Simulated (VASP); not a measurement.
OSZICAR of a VASP run on CoGa (CsCl type):

OSZICAR:
```
       N       E                     dE             d eps       ncg     rms          rms(c)
DAV:   1     0.966558035692E+02    0.96656E+02   -0.10507E+04  2679   0.264E+03
DAV:   2    -0.800092883107E+01   -0.10466E+03   -0.10224E+03  2583   0.357E+02
DAV:   3    -0.126650215730E+02   -0.46641E+01   -0.46448E+01  2919   0.814E+01
DAV:   4    -0.127334400688E+02   -0.68418E-01   -0.68410E-01  3383   0.918E+00
DAV:   5    -0.127350229144E+02   -0.15828E-02   -0.15828E-02  3163   0.118E+00    0.118E+01
DAV:   6    -0.130820100137E+02   -0.34699E+00   -0.20121E+01  2886   0.644E+01    0.903E+00
DAV:   7    -0.116205604404E+02    0.14614E+01   -0.74770E+00  2674   0.486E+01    0.267E+00
DAV:   8    -0.115746218342E+02    0.45939E-01   -0.24472E-01  3169   0.628E+00    0.633E-01
DAV:   9    -0.115683282954E+02    0.62935E-02   -0.15744E-02  3679   0.218E+00    0.120E-01
DAV:  10    -0.115680282780E+02    0.30002E-03   -0.50234E-04  3630   0.345E-01    0.676E-02
DAV:  11    -0.115680123873E+02    0.15891E-04   -0.77994E-05  3438   0.158E-01    0.100E-02
DAV:  12    -0.115680123828E+02    0.45047E-08   -0.33420E-06  2678   0.299E-02
   1 F= -.77372680E+01 E0= -.77376710E+01  d E =-.773727E+01
```

Task: Which electronic solver shows in the log?

Result: It is blocked Davidson (ALGO = Normal, or the opening steps of other solvers). The INCAR had ALGO = Normal.

Task: How was spin treated?

Result: Without spin polarisation: there is no mag entry.

Task: Can the final energy be trusted as converged?

Result: Self-consistency was reached. It stopped with EDIFF = 1E-6, NELM = 100, NSW = 40 and EDIFFG = -0.02 after 1 ionic step (PBEsol GGA, plane waves, VASP's PBE PAW potentials (set 64)).

The compound is CoGa in the CsCl type structure. This run relaxes it under an external pressure of 30 GPa (PSTRESS = 300), so F and E0 in the last line include the pressure-volume term and are enthalpies, while the DAV lines give the energy without it. The run is not spin-polarised, so no magnetic state was tried.
